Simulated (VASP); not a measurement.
# GaNH₂ClF: constrained RPA: how the levels kept from screening move one pair's Coulomb integrals

GaNH₂ClF, molecule in box, 6 atoms in the cell. PBE, constrained RPA for the effective Coulomb interaction; PAW potentials N_GW, Ga_d_GW, F_GW, Cl_GW, H_GW (PBE set).

Room added around the molecule (Å): 8; Target states: HOMO and LUMO; Empty bands asked for: 384; Cutoff of the response function (eV): 80.

## Input

INCAR.step1:
```
ALGO = Normal ; EDIFF = 1E-7
ENCUT = 490 ; GGA = PE
ISMEAR = -1 ; LASPH = True
LCHARG = False ; LWAVE = True
NELM = 150 ; PREC = Accurate
SIGMA = 0.02
```

INCAR.step2, as INCAR.step1 but for:
```
- NELM = 150
+ LOPTICS = True
+ NBANDS = 401
+ NELM = 40
+ NELMIN = 12
```

INCAR.step3:
```
ALGO = CRPA ; ENCUT = 490
ENCUTGW = 80 ; GGA = PE
ISMEAR = -1 ; LASPH = True
LCHARG = False ; LOCALIZED_BASIS = BLOCH
LWAVE = False ; NBANDS = 404
NTARGET_STATES = 17 18 ; PREC = Accurate
PRECFOCK = Fast ; SIGMA = 0.02
```

INCAR.step4, as INCAR.step3 but for:
```
+ NCRPA_BANDS = 17 18
```

INCAR.step5 to INCAR.step6 change the same tag again: NCRPA_BANDS = 16 17 18 19, 15 16 17 18 19 20.

KPOINTS:
```
k-points
0
Gamma
  1 1 1
```

POSCAR:
```
GaH2NClF
1.0
   10.6000000000      0.0000000000      0.0000000000
    0.0000000000     11.9000000000      0.0000000000
    0.0000000000      0.0000000000     10.1300000000
N Ga F Cl H
1 1 1 1 2
Direct
    0.4562500000      0.6080294200      0.5011155000
    0.4964764100      0.4619789900      0.5069200400
    0.6225424500      0.4190966400      0.6052813400
    0.4046745300      0.3361302500      0.3947186600
    0.4935424500      0.6638697500      0.5645607100
    0.3774575500      0.6358949600      0.4567226100
```

Commands (each step's output is kept before the next begins):
```
cat potpaw_PBE.64/N_GW/POTCAR potpaw_PBE.64/Ga_d_GW/POTCAR potpaw_PBE.64/F_GW/POTCAR potpaw_PBE.64/Cl_GW/POTCAR potpaw_PBE.64/H_GW/POTCAR > POTCAR
cp INCAR.step1 INCAR
mpirun -np 4 vasp_std > vasp.out
cp INCAR.step2 INCAR
mpirun -np 4 vasp_std > vasp.out
cp INCAR.step3 INCAR
mpirun -np 4 vasp_std > vasp.out
rm WFULL*.tmp
cp INCAR.step4 INCAR
mpirun -np 4 vasp_std > vasp.out
rm WFULL*.tmp
cp INCAR.step5 INCAR
mpirun -np 4 vasp_std > vasp.out
rm WFULL*.tmp
cp INCAR.step6 INCAR
mpirun -np 4 vasp_std > vasp.out
```

## Result

- Smallest screened Coulomb mean in the table (eV): 6.62
- Largest (eV): 6.78

The same integrals with different levels kept from screening:

| Transitions left out of the screening | Number of target states | Screened Coulomb mean (eV) | Screened exchange between states (eV) | Bare exchange between states (eV) |
|---|---|---|---|---|
| nothing | 2 | 6.62 | 0.18 | 0.27 |
| HOMO and LUMO (bands 17 to 18) | 2 | 6.63 | 0.20 | 0.27 |
| HOMO-1 to LUMO+1 (bands 16 to 19) | 2 | 6.77 | 0.20 | 0.27 |
| HOMO-2 to LUMO+2 (bands 15 to 20) | 2 | 6.78 | 0.20 | 0.27 |

Target levels:

| Band | Energy (eV) | Occupation |
|---|---|---|
| 17 | -6.41 | 1.00 |
| 18 | -1.94 | 0.00 |

VASP 6.6.1 took 307 s on 4 cores (Intel Xeon Platinum 8259CL @ 2.50GHz (Skylake/Cascade Lake)), a shared host.
